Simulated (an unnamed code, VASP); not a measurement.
**SnO2: VASP beside the unnamed code**

One calculation is typed for both programs; each brings its own data sets. How far apart do they land? The cell is taken from a series of runs on this material, whose earlier steps may have relaxed, scaled, displaced or heated it; both programs get it as it stands.

Calculated with the unnamed code; plane waves, with VASP 6.6.1 beside it; PBE.

**1. Starting point**

The cell holds 3 atoms: 1 Sn and 2 O. Cell: a = 3.227 Å, b = 3.203 Å, c = 28.308 Å, α = 90.0°, β = 90.0°, γ = 120.2°. Vacuum lies along c.

**2. The unnamed code: zone-centre phonons, PBE, pair 1**

The unnamed code runs on its PAW soft_1 files.

Second derivatives magnify differences that forces hide, and they need a tight electronic threshold.

input.yaml

```yaml
crystal:
  lattice:
    - [3.2272770113, 0.0, 0.0]
    - [-1.6136385057, 2.766954838, 0.0]
    - [0.0, 0.0, 28.308]
  atoms:
    - { symbol: Sn, position: [0.0, 0.0, 0.3532570298] }
    - { symbol: O, position: [0.3334513622, 0.6669027243, 0.3892442242] }
    - { symbol: O, position: [0.6665486378, 0.3330972757, 0.3172698354] }
  periodic: [true, true, false]
kpoints:
  mp_grid: { grid: [9, 9, 1] }
hamiltonian:
  xc: pbe
  pseudopotentials: { kind: paw, paw: { folder: soft_1 } }
scf:
  occupations: { method: fixed }
output:
  eigenvalues: true
phonons:
  method: dfpt
```

Run with:

```bash
> dft run input.yaml --threads 4 --pin off --max-ram 16384MiB --backend cpu --events-out ev --progress --plain --runs-dir out
```

Numbers of over 12 decimals in the logs are rounded to 6 here.

Output:

```text
Warning: crystal.symmetry: narrowed to the stabiliser of the run's FFT grids — unitary ops 4 → 2. A phonons.method: dfpt run fills in the rows of the dynamical matrix that it does not solve by its symmetry operations, which is exact only for operations that map its FFT grids onto themselves: filled in by any other, the frequencies could depend on the order in which like atoms are typed, or, by more than the grids' own error, on where the crystal sits among the grids' points. Excluded: 2 operations. The run can therefore solve more perturbations, solve them on more k-points, or both, and cost more. [rest of the remark cut]
Engine: dft, aarch64-unknown-linux-gnu
Pseudopotentials: kind: paw
Pseudopotential: Sn, paw, valence charge 14, recommended cutoff 420 eV (normal), soft_1/Sn.paw
Pseudopotential: O, paw, valence charge 6, recommended cutoff 420 eV (normal), soft_1/O.paw
Functional definition: PBE
  parameter kappa = 0.804
  parameter beta = 0.066725
  exchange = pbe_x(kappa = kappa, mu = beta*pi^2/3)
  correlation = pbe_c(beta = beta)
Crystal: 3 atoms, lattice volume = 252.783 Å³
Basis set: ecut = 420 eV, 5003 PW (Γ), exchange–correlation on 48×48×384 points (8 copies of the dense FFT grid, shifted against one another)
Bands: 17, of which v1, the nominal top of the filled ones, is band 13 counted from 1 (12 counted from 0)
Symmetry: 4 space group operations
k-points: 25 of 81 (irreducible under 2 space group operations, time reversal used)
Non-local potential: Sn, projectors of the file, l = 0: 2, l = 1: 2, l = 2: 2, l = 3: 1
Non-local potential: O, projectors of the file, l = 0: 2, l = 1: 2, l = 2: 1
PAW form: soft (Blöchl's): semilocal exchange-correlation on the pseudo side does not see the compensation charge
PAW one-centre angular grid: Sn, 590 points (default); XC on 64 Gauss nodes
PAW one-centre angular grid: O, 110 points (default); XC on 64 Gauss nodes
Initial density: superposition of atomic densities (neutral atoms: chi_scale 0, normalization atom)
Initial wavefunctions: pseudopotential atomic-orbital guess
Functional: x = pbe(κ = 0.804, μ = 0.219515), c = pbe(β = 0.066725)
SCF iter   1: F=—  HF=-7161.543366 eV  |F-HF|=—  |Δ(HF+E_count)|=         —  Δρ=6.28e-2  dr2=1.05e1  ethr=3.10e-3  ⟨swp⟩=7.4  Hψ=2619  notcnv=0  defer=44
preconditioner: auto → none  [insulator: Δε(μ)=4.420 eV  Ē_g=19.315 eV  n_scr=16 (ndim 8)  ℏωp=11.9 eV  f_vac=0.805  ε∞_Penn≈1.4]
SCF iter   2: F=—  HF=-7159.508253 eV  |F-HF|=—  |Δ(HF+E_count)|=    2.04e0  Δρ=4.52e-2  dr2=3.22e0  ethr=3.10e-3  ⟨swp⟩=5.4  Hψ=1624  notcnv=0  defer=50
SCF iter   3: F=—  HF=-7158.620231 eV  |F-HF|=—  |Δ(HF+E_count)|=   8.88e-1  Δρ=9.80e-3  dr2=1.14e-1  ethr=3.10e-3  ⟨swp⟩=4.9  Hψ=1368  notcnv=0  defer=44
SCF iter   4: F=—  HF=-7158.611550 eV  |F-HF|=—  |Δ(HF+E_count)|=   8.68e-3  Δρ=1.05e-3  dr2=2.79e-3  ethr=4.39e-4  ⟨swp⟩=3.6  Hψ=942  notcnv=0  defer=50
SCF iter   5: F=—  HF=-7158.610463 eV  |F-HF|=—  |Δ(HF+E_count)|=   1.09e-3  Δρ=3.72e-4  dr2=1.53e-4  ethr=1.07e-5  ⟨swp⟩=4.4  Hψ=1096  notcnv=0  defer=50
SCF iter   6: F=—  HF=-7158.610430 eV  |F-HF|=—  |Δ(HF+E_count)|=   3.29e-5  Δρ=1.41e-4  dr2=2.50e-5  ethr=5.89e-7  ⟨swp⟩=3.6  Hψ=1001  notcnv=0  defer=50
SCF iter   7: F=—  HF=-7158.610429 eV  |F-HF|=—  |Δ(HF+E_count)|=   1.37e-6  Δρ=3.02e-5  dr2=1.20e-6  ethr=9.61e-8  ⟨swp⟩=2.8  Hψ=721  notcnv=0  defer=50
SCF iter   8: F=—  HF=-7158.610431 eV  |F-HF|=—  |Δ(HF+E_count)|=   1.86e-6  Δρ=2.88e-6  dr2=1.22e-8  ethr=4.63e-9  ⟨swp⟩=3.0  Hψ=908  notcnv=0  defer=50
SCF iter   9: F=—  HF=-7158.610431 eV  |F-HF|=—  |Δ(HF+E_count)|=   4.49e-9  Δρ=3.36e-7  dr2=1.54e-10  ethr=4.68e-11  ⟨swp⟩=3.6  Hψ=992  notcnv=0  defer=50
SCF iter  10: F=-7158.610431 eV  HF=-7158.610431 eV  |F-HF|=4.46e-11  |Δ(HF+E_count)|=  1.00e-11  Δρ=6.59e-8  dr2=8.38e-12  ethr=1.00e-12  ⟨swp⟩=25.0  Hψ=5123  notcnv=0
SCF 1 converged in 10 iterations: F = -7158.610431 eV  dr2 = 8.38e-12
  greatest PAW one-centre occupation: 0.996 electrons in one spin orbital (limit 2), on the Sn atom at site 0 (counted from 0), in its partial waves of l = 2
DFPT response loops at Γ: preconditioner auto → none (the input reference at scf.mixing.eps_inf says where Resta's filter doesn't serve); β = 0.50; Broyden in place of MSR1
SCF converged after 10 iterations
Free energy (F): -7158.610431 eV
Harris-Foulkes:  -7158.610431 eV  (|F-HF|=4.46e-11)
Internal energy: -7158.610431 eV  (E = F + TS)
E sigma→0 (E₀):  -7158.610431 eV
Fermi energy:    -8.367726 eV
--- Per-component energies (eV) ---
  E_band       = -504.845131
  E_kinetic    = 505.975638
  E_local      = -43373.948159  (includes V_loc(G=0)·N_el)
  E_nonlocal   = 249.769060
  E_hartree    = 21394.991064
  E_xc         = -267.782538
  E_vxc        = -261.646852  (∫ρ·V_xc dr)
  E_paw        = -4698.431002  (= ΣΔE_a)
  E_vpaw       = -414.978760  (= ΣTr[D̂ρ^β])
  E_aug_tail   = 0.001829  (compensation charges beyond the density's cutoff)
  E_ewald      = 19030.813677
  E_smearing   = -0.000000  (= −TS)
  E_closure    = 0.000000  (closes the sum)
  Σ components = -7158.610431   (vs F -7158.610431, Δ=0.00e0)
--- Band table (eV; the first three rows and the last of 25) ---
  k-point 0: bands = [... 9 lower, -9.4890, -9.0650, -9.0295, -8.9249, -5.6668, -2.5467, -0.2175, -0.2113]
  k-point 1: bands = [... 9 lower, -9.8208, -9.3713, -8.9391, -8.6626, -5.0815, -2.1155, -0.0320, 0.0396]
  k-point 2: bands = [... 9 lower, -10.3725, -9.5998, -8.8236, -8.5469, -3.9633, -1.3327, 0.4052, 0.7893]
  k-point 24: bands = [... 9 lower, -11.2176, -9.9950, -8.9110, -8.3677, -2.5972, 0.3782, 0.7211, 2.4760]
--- Phonons (Γ-DFPT): 9 representative perturbations + reference, on 25 of 81 k-points (Σ response iterations 40) ---
  ASR residual: 2.043e-4 → 0.000e0 eV/Å²; symmetrization residual: 1.056e-5 eV/Å²
  The last average, over the group as it would stand without the narrowing to the FFT grids, took up to 8.142e-6 eV/Å² of the zone centre's force constants
  ASR residual per site (eV/Å²): 2.04e-4 1.45e-5 1.64e-5
  Γ frequencies (cm⁻¹): 0.00 0.00 0.00 381.12 391.62 428.49 433.68 478.73 531.21
  non-analytic LO–TO correction: not included (Born effective charges unavailable; polar crystals: no LO–TO splitting at Γ)
```

It took 27 s on 4 threads of Arm Neoverse V2, shared host; peak memory 0.8 GiB.

Reading the cycles: dr2 is the Hartree energy of the density residual (eV), the measure of convergence; HF is the Harris–Foulkes estimate of the energy, which meets the free energy F at convergence.

[end of part 1 of 3]

[Lines on the potential files, build, host, timing and source positions are cut from VASP's logs without a mark.]

[Logs are printed without paths, hosts, clocks, repeated set-up lines and the standing remarks that a program may print on its own settings, such as how far it seeks lower states.]

[Hosts, paths, dates, database ids (printed as entryN), source tags and the programs' standing remarks are cut or masked in the printed files.]

[VASP runs that did not converge can be left out without a line of their own.]
